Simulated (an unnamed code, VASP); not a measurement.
**One calculation of LiBeTe, two programs**

Contents of INCAR:

```
SYSTEM = LiBeTe
PREC = Accurate
ENCUT = 520
EDIFF = 1E-7
ISMEAR = -1
SIGMA = 0.1
LREAL = .False.
LASPH = .True.
NELM = 80
ALGO = Fast
ISIF = 2
LWAVE = .False.
LCHARG = .False.
GGA = PE
NBANDS = 20
```

File KPOINTS:

```
Automatic mesh
0
Gamma
  4 4 3
  0 0 0
```

The input POSCAR:

```
LiBeTe
1.0
    4.1456340000      0.0000000000      0.0000000000
    0.0000000000      4.1456340000      0.0000000000
    0.0000000000      0.0000000000      6.8769530000
Te Li Be
2 2 2
Direct
    0.0000000000      0.5000000000      0.7783000000
    0.5000000000      0.0000000000      0.2217000000
    0.0000000000      0.5000000000      0.3530000000
    0.5000000000      0.0000000000      0.6470000000
    0.0000000000      0.0000000000      0.0000000000
    0.5000000000      0.5000000000      0.0000000000
```

Input for the unnamed code:

```yaml
crystal:
  lattice:
    - [4.145634, 0.0, 0.0]
    - [0.0, 4.145634, 0.0]
    - [0.0, 0.0, 6.876953]
  atoms:
    - { symbol: Te, position: [0.0, 0.5, 0.7783] }
    - { symbol: Te, position: [0.5, 0.0, 0.2217] }
    - { symbol: Li, position: [0.0, 0.5, 0.353] }
    - { symbol: Li, position: [0.5, 0.0, 0.647] }
    - { symbol: Be, position: [0.0, 0.0, 0.0] }
    - { symbol: Be, position: [0.5, 0.5, 0.0] }
  symmetry: { tolerance: 0.0003 }
kpoints:
  mp_grid: { grid: [4, 4, 3], shift: [0, 0, 0] }
magnetization:
  spin_polarized: false
scf:
  occupations: { method: fermi_dirac }
  algorithm: density_mixing
  mixing: { preconditioner: kerker }
hamiltonian:
  pseudopotentials: { kind: paw }
  xc: pbe
basis:
  ecutwfc: 420
  xc_grid: 2
output:
  forces: true
  stress: true
  eigenvalues: true
```

The cell was built by a generator and needn't be a form met in nature.

Alike in both runs: task single point; functional PBE; k mesh 4 × 4 × 3; no spin polarisation.

|  | VASP | unnamed code |
| --- | --- | --- |
| version | VASP 6.6.1 | unnamed code |
| potentials or method | VASP PAW PBE potentials, release 64 (Te, Li_sv, Be) | PAW plane waves |
| plane-wave cutoff (eV) | 520 | 420 |
| occupations | fermi-dirac, width 0.1 eV | fermi-dirac |
| valence electrons in the cell | 22 | 42 |

The unnamed code gave:

```
gap on the k mesh at the Fermi level (eV) : none
rms of the force components (eV/Å)        : 0.056
```

Question: What did VASP give for the same quantities?

Answer: gap on the k mesh at the Fermi level (eV): none; rms of the force components (eV/Å): 0.051.

Atom by atom the forces differ by 0.005 eV/Å (rms over components). A gap of «none» marks a metal or a gap that the smearing closes. The two sets of potentials don't hold the same shells in valence.

Caveats: the k mesh is coarse (spacing up to 0.38 Å⁻¹), so the values aren't converged. The runs have no spin-orbit coupling, so splittings on Te are missing.
